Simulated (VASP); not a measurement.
# LuBi in VASP: further runs

LuBi is run at these levels: HSE06; tasks: single point.

Everything below comes from runs of VASP 6.6.1. Logs are shortened: lines on timing, memory, paths and dates and some standing lists are left out, and cuts for length are marked.

**1. The cell of the first run**

The structure is trigonal, space group R3m (No. 160). Conventional cell: a = 4.897 Å, b = 4.897 Å, c = 12.354 Å, α = 90.00°, β = 90.00°, γ = 120.00°. Within 4.0 Å of Lu (site symmetry 3m) lie 4 Bi at 3.03 to 3.04 Å. Bi (site symmetry 3m) has 4 Lu at 3.03 to 3.04 Å within 4.0 Å.

**2. Single point, HSE06 (strain along [111] +3.0%)**

Contents of POSCAR:

```
LuBi
1.0
    0.0692471253      3.5316033880      3.5316033880
    3.5316033880      0.0692471253      3.5316033880
    3.5316033880      3.5316033880      0.0692471253
Lu Bi
1 1
Direct
    0.0019905971      0.0019905971      0.0019905971
    0.2480094029      0.2480094029      0.2480094029
```

Contents of INCAR.step1:

```
ALGO = Normal
EDIFF = 1E-5
ENCUT = 520
GGA = PE
ISIF = 2
ISMEAR = 0
KPAR = 2
LASPH = True
LCHARG = False
LREAL = False
LWAVE = True
NBANDS = 27
NELM = 100
PREC = Accurate
SIGMA = 0.01
```

Contents of INCAR.step2:

```
ALGO = Normal
EDIFF = 1E-6
ENCUT = 520
GGA = PE
HFSCREEN = 0.2079
ISIF = 2
ISMEAR = 0
ISTART = 1
KPAR = 2
LASPH = True
LCHARG = False
LHFCALC = True
LREAL = False
LWAVE = False
NBANDS = 27
NELM = 100
PREC = Accurate
PRECFOCK = Normal
SIGMA = 0.01
```

Contents of KPOINTS:

```
k-points
0
Gamma
  4 4 4
```

Potentials or basis: VASP PAW PBE potentials, release 64 (Lu, Bi_d).

On the command line:

```sh
> cat potpaw_PBE.64/Lu/POTCAR potpaw_PBE.64/Bi_d/POTCAR > POTCAR
> cp INCAR.step1 INCAR
> mpirun -np 2 vasp_std > vasp.out
> cp INCAR.step2 INCAR
> mpirun -np 2 vasp_std > vasp.out
```

OUTCAR:

```text
EDIFF = 1E-6
   ENCUT = 520
   GGA = PE
   HFSCREEN = 0.2079
   ISIF = 2
   ISMEAR = 0
   ISTART = 1
   LASPH = True
   LHFCALC = True
   LREAL = False
   NELM = 100
   PREC = Accurate
   PRECFOCK = Normal

 ion  position               nearest neighbor table
   1  0.002  0.002  0.002-   2 3.03   2 3.03   2 3.03   2 3.04
   2  0.248  0.248  0.248-   1 3.03   1 3.03   1 3.03   1 3.04

  LATTYP: Found a trigonal (rhomboedric) cell.
 ALAT       =     4.9949214353
 COS(alpha) =     0.5195079762

  Lattice vectors:

 A1 = (   0.0692471253,   3.5316033880,   3.5316033880)
 A2 = (   3.5316033880,   0.0692471253,   3.5316033880)
 A3 = (   3.5316033880,   3.5316033880,   0.0692471253)

Analysis of symmetry for initial positions (statically):
=====================================================================
 Subroutine PRICEL returns:
 Original cell was already a primitive cell.

 Routine SETGRP: Setting up the symmetry group for a
 trigonal (rhombohedral) supercell.

 Subroutine GETGRP returns: Found  6 space group operations
 (whereof  6 operations were pure point group operations)
 out of a pool of 12 trial point group operations.

The static configuration has the point symmetry C_3v.

Analysis of symmetry for dynamics (positions and initial velocities):
=====================================================================
 Subroutine PRICEL returns:
 Original cell was already a primitive cell.

 Routine SETGRP: Setting up the symmetry group for a
 trigonal (rhombohedral) supercell.

 Subroutine GETGRP returns: Found  6 space group operations
 (whereof  6 operations were pure point group operations)
 out of a pool of 12 trial point group operations.

The dynamic configuration has the point symmetry C_3v.

 Subroutine INISYM returns: Found  6 space group operations
 (whereof  6 operations are pure point group operations),
 and found     1 'primitive' translations

----------------------------------------------------------------------------------------

                                     Primitive cell

[... 76 lines left out ...]
   ENCUT  =  520.0 eV  38.22 Ry    6.18 a.u.   9.29  9.29  9.29*2*pi/ulx,y,z
   NELM   =    100;   NELMIN=  2; NELMDL=  0     # of ELM steps
   EDIFF  = 0.1E-05   stopping-criterion for ELM
   LREAL  =      F    real-space projection
   EDIFFG = 0.1E-04   stopping-criterion for IOM
   NSW    =      0    number of steps for IOM
   IBRION =     -1    ionic relax: 0-MD 1-quasi-New 2-CG
   NFREE  =      0    steps in history (QN), initial steepest desc. (CG)
   ISIF   =      2    stress and relaxation
   ISYM   =      3    0-nonsym 1-usesym 2-fastsym
   POTIM  = 0.5000    time-step for ionic-motion
   TEBEG  =    0.0;   TEEND  =   0.0 temperature during run
   PSTRESS=    0.0 pullay stress
   NELECT =      40.0000    total number of electrons
   NUPDOWN=      -1.0000    fix difference up-down
   EMIN   =  10.00;   EMAX   =-10.00  energy-range for DOS
   EFERMI =   0.00;   METHOD = LEGACY
   ISMEAR =     0;   SIGMA  =   0.01  broadening in eV -4-tet -1-fermi 0-gaus
   EFERMI_NEDOS =   21; number of points for ismear=-14 and -15
   IALGO  =     38    algorithm
   IMIX   =      1    mixing-type and parameters
     AMIX     =   0.40;   BMIX     =  1.00
     AMIX_MAG =   1.60;   BMIX_MAG =  1.00
  volume/ion in A,a.u.               =      42.75       288.50
  Fermi-wavevector in a.u.,A,eV,Ry     =   1.270869  2.401594 21.974867  1.615107
  Thomas-Fermi vector in A             =   2.403833
   LORBIT       =      0    0 simple, 1 ext, 2 COOP (PROOUT), +10 PAW based schemes
   GGA     = PE    functional components
   LHFCALC =     T    Hartree Fock is set to
   PRECFOCK=normal    Normal, Fast or Accurate (Low or Medium for compatibility)
   ENCUT4O =  -1.0   cutoff for four orbital integrals eV
   NKREDX  =     1    reduce k-point grid by
   NKREDY  =     1    reduce k-point grid by
   NKREDZ  =     1    reduce k-point grid by
   AEXX    =    0.2500 exact exchange contribution
   HFSCREEN=    0.2079 screening length (either q_TF or 0.3 A-1)
   HFSCREENC=   0.2079 screening length for correlation (either q_TF or 0.3 A-1)
   ENCUTFOCK=  -1.0 apply spherical cutoff to Coloumb kernel
   IVDW    =     0    specifies the selected vdW correction
   LEPSILON=     F    determine dielectric tensor
   LRPA    =     F    only Hartree local field effects (RPA)
 non-spin polarized calculation
 Gauss-broadening in eV      SIGMA  =   0.01
  energy-cutoff  :      520.00
  volume of cell :       85.50
 maximum number of plane-waves:      2316
 NGX is ok and might be reduce to    40
  NGX = 28; NGY = 28; NGZ = 28

 number of electron      40.0000004 magnetization

 Free energy of the ion-electron system (eV)
  ---------------------------------------------------
  ext. energy  EPLUGINS =         0.00000000
  ---------------------------------------------------
  free energy    TOTEN  =       -10.46893814 eV

  energy without entropy =      -10.46893814  energy(sigma->0) =      -10.46893814

 E-fermi :   1.1969     XC(G=0):  -7.0750

 val. band max:        1.1004761433   @ k =   0.5000   0.5000   0.0000
 cond. band min:       3.1890187068   @ k =   0.5000   0.5000   0.0000
 fundamental gap:      2.0885425635
 Fermi energy:         1.1969073835

 k-point     1 :       0.0000    0.0000    0.0000
  band No.  band energies     occupation
      1     -58.1588      2.00000
      2     -27.4450      2.00000
      3     -27.4450      2.00000
      4     -27.4424      2.00000
      5     -21.2250      2.00000
      6     -21.2243      2.00000
[... 379 lines left out ...]
     26       6.4035      0.00000
     27      10.2195      0.00000

------------------------ aborting loop because EDIFF is reached ----------------------------------------

  FORCE on cell =-STRESS in cart. coord.  units (eV):
  Direction    XX          YY          ZZ          XY          YZ          ZX
  --------------------------------------------------------------------------------------
  -------------------------------------------------------------------------------------
  Total       -0.2895851     -0.2895851     -0.2895851     -0.1097057     -0.1097057     -0.1097057
  in kB       -5.4263071     -5.4263071     -5.4263071     -2.0556875     -2.0556875     -2.0556875
  external PRESSURE =      -5.4263071 kB  Pullay stress =       0.0000000 kB

 VOLUME and BASIS-vectors are now :
 -----------------------------------------------------------------------------
  energy-cutoff  :      520.00
  volume of cell :       85.50
      direct lattice vectors                 reciprocal lattice vectors
     0.069247125  3.531603388  3.531603388    -0.145812369  0.143008285  0.143008285
     3.531603388  0.069247125  3.531603388     0.143008285 -0.145812369  0.143008285
     3.531603388  3.531603388  0.069247125     0.143008285  0.143008285 -0.145812369

 POSITION                                       TOTAL-FORCE (eV/Angst)
 -----------------------------------------------------------------------------------
      0.01420      0.01420      0.01420         0.004533      0.004533      0.004533
      1.76892      1.76892      1.76892        -0.004533     -0.004533     -0.004533
 -----------------------------------------------------------------------------------
    total drift:                               -0.000276     -0.000273     -0.000260

  FREE ENERGIE OF THE ION-ELECTRON SYSTEM (eV)
  ---------------------------------------------------
  free  energy   TOTEN  =       -10.4689381359 eV

  energy  without entropy=      -10.4689381359  energy(sigma->0) =      -10.46893814
```

OSZICAR.step1:

```text
N       E                     dE             d eps       ncg     rms          rms(c)
DAV:   1     0.311234784674E+03    0.31123E+03   -0.18139E+04   917   0.426E+03
DAV:   2     0.281709307340E+02   -0.28306E+03   -0.27604E+03   718   0.604E+02
DAV:   3    -0.746459289625E+01   -0.35636E+02   -0.35362E+02   797   0.153E+02
DAV:   4    -0.929765288399E+01   -0.18331E+01   -0.18243E+01  1038   0.335E+01
DAV:   5    -0.937680743360E+01   -0.79155E-01   -0.79072E-01  1086   0.559E+00    0.524E+00
DAV:   6    -0.897730211427E+01    0.39951E+00   -0.76042E-01  1073   0.872E+00    0.259E+00
DAV:   7    -0.891450120984E+01    0.62801E-01   -0.33486E-01   982   0.330E+00    0.600E-01
DAV:   8    -0.891922779912E+01   -0.47266E-02   -0.56427E-02   987   0.260E+00    0.252E-01
DAV:   9    -0.892021397352E+01   -0.98617E-03   -0.41282E-03   998   0.782E-01    0.121E-01
DAV:  10    -0.892063996159E+01   -0.42599E-03   -0.13500E-03  1003   0.357E-01    0.243E-02
DAV:  11    -0.892065198567E+01   -0.12024E-04   -0.12319E-04   734   0.868E-02    0.109E-02
DAV:  12    -0.892066893623E+01   -0.16951E-04   -0.70857E-05   739   0.611E-02    0.693E-03
DAV:  13    -0.892066707382E+01    0.18624E-05   -0.16135E-05   604   0.458E-02
   1 F= -.89206671E+01 E0= -.89206671E+01  d E =-.232849E-73
```

Run time: 28 min. Hardware: 2 MPI ranks of Intel Xeon 6975P-C (Granite Rapids), shared host; peak memory 0.35 GiB.

Results:

- Free energy: -10.4689 eV
- Pressure: -0.5 GPa
- Largest force: 0.008 eV/Å
- Band gap on the k mesh: 2.09 eV

Forces in eV/Å, atoms in the order of the input:
```
Lu   0.005  0.005  0.005
Bi  -0.005 -0.005 -0.005
```

Caveat: the cell differs from its parent crystal (strain along [111] +3.0%); the structure was generated, so it needn't be the stable form of LuBi; the PAW data sets were made with another functional, which shifts forces and pressure a little; spin-orbit coupling is left out, which moves the levels of the heavy elements. A k mesh can miss the band edges.

**3. Single point, HSE06 (shear xy strain -1.0%)**

Contents of POSCAR:

```
LuBi
1.0
   -0.0173117813      3.4623562627      3.4623562627
    3.4623562627     -0.0173117813      3.4623562627
    3.4450444814      3.4450444814      0.0000000000
Lu Bi
1 1
Direct
   -0.0011265351     -0.0011265351      0.0011265351
    0.2511265351      0.2511265351      0.2488734649
```

Contents of INCAR.step1:

```
ALGO     = Normal         # electronic algorithm
EDIFF    = 1E-5           # SCF threshold, eV
ENCUT    = 520            # plane-wave cutoff, eV
GGA      = PE             # functional
ISIF     = 2              # what is computed and relaxed
ISMEAR   = 0              # smearing method
KPAR     = 2            
LASPH    = True           # aspherical terms in the spheres
LREAL    = False          # projectors in reciprocal space
LWAVE    = True           # write WAVECAR
NBANDS   = 27             # bands
NELM     = 100            # most SCF steps
PREC     = Accurate       # precision mode
SIGMA    = 0.01           # smearing width, eV
```

Contents of INCAR.step2:

```
ALGO     = Normal         # electronic algorithm
EDIFF    = 1E-6           # SCF threshold, eV
ENCUT    = 520            # plane-wave cutoff, eV
GGA      = PE             # functional
HFSCREEN = 0.2079         # screening, 1/A
ISIF     = 2              # what is computed and relaxed
ISMEAR   = 0              # smearing method
ISTART   = 1            
KPAR     = 2            
LASPH    = True           # aspherical terms in the spheres
LCHARG   = True           # write CHGCAR
LHFCALC  = True           # exact exchange
LREAL    = False          # projectors in reciprocal space
LVHAR    = True         
LWAVE    = False          # write WAVECAR
NBANDS   = 27             # bands
NELM     = 100            # most SCF steps
PREC     = Accurate       # precision mode
PRECFOCK = Normal       
SIGMA    = 0.01           # smearing width, eV
```

KPOINTS is that of step 2.

Potentials or basis: VASP PAW PBE potentials, release 64 (Lu, Bi_d).

On the command line:

```sh
> cat potpaw_PBE.64/Lu/POTCAR potpaw_PBE.64/Bi_d/POTCAR > POTCAR
> cp INCAR.step1 INCAR
> mpirun -np 2 vasp_std > vasp.out
> cp INCAR.step2 INCAR
> mpirun -np 2 vasp_std > vasp.out
```

OUTCAR:

```text
EDIFF = 1E-6
   ENCUT = 520
   GGA = PE
   HFSCREEN = 0.2079
   ISIF = 2
   ISMEAR = 0
   ISTART = 1
   LASPH = True
   LHFCALC = True
   LREAL = False
   NELM = 100
   PREC = Accurate
   PRECFOCK = Normal

 ion  position               nearest neighbor table
   1  0.999  0.999  0.001-   2 3.00   2 3.00   2 3.00   2 3.00
   2  0.251  0.251  0.249-   1 3.00   1 3.00   1 3.00   1 3.00

  LATTYP: Found a body centered orthorhombic cell.
[... 729 lines left out ...]
     26       9.5618      0.00000
     27       9.8828      0.00000

------------------------ aborting loop because EDIFF is reached ----------------------------------------

  FORCE on cell =-STRESS in cart. coord.  units (eV):
  Direction    XX          YY          ZZ          XY          YZ          ZX
  --------------------------------------------------------------------------------------
  -------------------------------------------------------------------------------------
  Total        0.3036157      0.3036157      0.3016620      0.0417102      0.0000000      0.0000000
  in kB        5.8600377      5.8600377      5.8223305      0.8050414      0.0000000      0.0000000
  external PRESSURE =       5.8474687 kB  Pullay stress =       0.0000000 kB

 VOLUME and BASIS-vectors are now :
 -----------------------------------------------------------------------------
  energy-cutoff  :      520.00
  volume of cell :       83.01
      direct lattice vectors                 reciprocal lattice vectors
    -0.017311781  3.462356263  3.462356263    -0.143691868  0.143691868  0.144410327
     3.462356263 -0.017311781  3.462356263     0.143691868 -0.143691868  0.144410327
     3.445044481  3.445044481  0.000000000     0.145136007  0.145136007 -0.144410327

 POSITION                                       TOTAL-FORCE (eV/Angst)
 -----------------------------------------------------------------------------------
      3.44504      3.44504      6.91691        -0.000000     -0.000000     -0.001442
      1.72252      1.72252      1.73898         0.000000      0.000000      0.001442
 -----------------------------------------------------------------------------------
    total drift:                                0.000015     -0.000004      0.000157

  FREE ENERGIE OF THE ION-ELECTRON SYSTEM (eV)
  ---------------------------------------------------
  free  energy   TOTEN  =       -10.4695044922 eV

  energy  without entropy=      -10.4695044922  energy(sigma->0) =      -10.46950449
```

OUTCAR.step1:

```text
EDIFF = 1E-5
   ENCUT = 520
   GGA = PE
   ISIF = 2
   ISMEAR = 0
[... 754 lines left out ...]
 -----------------------------------------------------------------------------------
      3.44504      3.44504      6.91691        -0.000000     -0.000000     -0.003979
      1.72252      1.72252      1.73898         0.000000      0.000000      0.003979
 -----------------------------------------------------------------------------------
    total drift:                                0.000002      0.000002      0.000272

  FREE ENERGIE OF THE ION-ELECTRON SYSTEM (eV)
  ---------------------------------------------------
  free  energy   TOTEN  =        -8.9164528807 eV

  energy  without entropy=       -8.9164528807  energy(sigma->0) =       -8.91645288
```

Wall time 35 min (2 MPI ranks of Intel Xeon 6975P-C (Granite Rapids), shared host); peak memory 0.35 GiB.

Results:

```yaml
Free_energy: -10.4695 eV
Pressure: 0.6 GPa
Band_gap_on_the_k_mesh: 2.09 eV
```

Stress tensor (GPa, compression positive):
```
0.59 0.08 0.00
0.08 0.59 0.00
0.00 0.00 0.58
```

Levels at points of the mesh, in eV from the valence-band top:
```csv
k point,band 16,band 17,band 18,band 19,band 20,band 21,band 22,band 23,band 24,band 25
"(0.00, 0.00, 0.00)",-7.63,-7.60,-0.37,-0.34,-0.31,2.48,4.02,4.02,7.54,7.55
"(0.50, 0.00, 0.00)",-7.63,-7.62,-2.36,-0.12,-0.11,3.40,4.18,4.23,5.11,5.38
"(0.50, 0.50, 0.00)",-7.63,-7.62,-2.46,-0.08,0.00,2.09,3.14,4.63,4.72,4.74
"(0.00, 0.00, 0.50)",-7.63,-7.62,-2.34,-0.16,-0.14,3.40,4.18,4.24,5.08,5.37
"(0.50, 0.00, 0.50)",-7.63,-7.62,-2.46,-0.04,-0.04,2.09,3.14,4.63,4.73,4.73
```

Caveat: the cell differs from its parent crystal (shear xy strain -1.0%); the structure was generated, so it needn't be the stable form of LuBi; the PAW data sets were made with another functional, which shifts forces and pressure a little; spin-orbit coupling is left out, which moves the levels of the heavy elements.
